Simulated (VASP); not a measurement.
```xyz
4
Lattice="5.3427 0.0000 0.0000 0.0000 5.3427 0.0000 0.0000 0.0000 5.3427" Properties=species:S:1:pos:R:3 pbc="T T T"
Pr     0.0000     0.0000     0.0000
Cl     2.6713     0.0000     0.0000
Cl     0.0000     0.0000     2.6713
Cl     0.0000     2.6713     0.0000
```

The base run (VASP): PBE GGA, plane waves, VASP's PBE PAW potentials (set 64). Numerical set-up: 400 eV cut-off, 4×4×4 Γ-centred mesh, Gaussian smearing of 0.050 eV, potentials Pr_3 Cl.

The 4f electrons are frozen in the core of the lanthanide potential, so 4f levels, which can set the real gap, and their magnetism are missing.

The base run took about 20 core-seconds. The timings are rough (shared machines, no repeats); factors under 2 mean little.

Pressures at a finite cut-off, here 400 eV, hold a Pulay part. It is small here: with the same potentials, 800 eV gives 4.34 GPa against 4.30 GPa.

```
setting                                     cost over the base run  electronic steps  pressure (GPa)
------------------------------------------  ----------------------  ----------------  --------------
ENCUT = 520                                   within a factor of 2                14            4.31
base run                                                 reference                14            4.30
ENCUT = 800, POTCAR Pr_3 Cl_h (PBE.64 set)           about 2 times                14            4.34
ENCUT = 800                                          about 2 times                14            4.34
```

Left out are runs that failed, have no time on record or changed the cell.

The structure was generated: PrCl3 was put into the ReO3 type (Pm-3m), which need not be its known phase. The cell was not relaxed at this level.
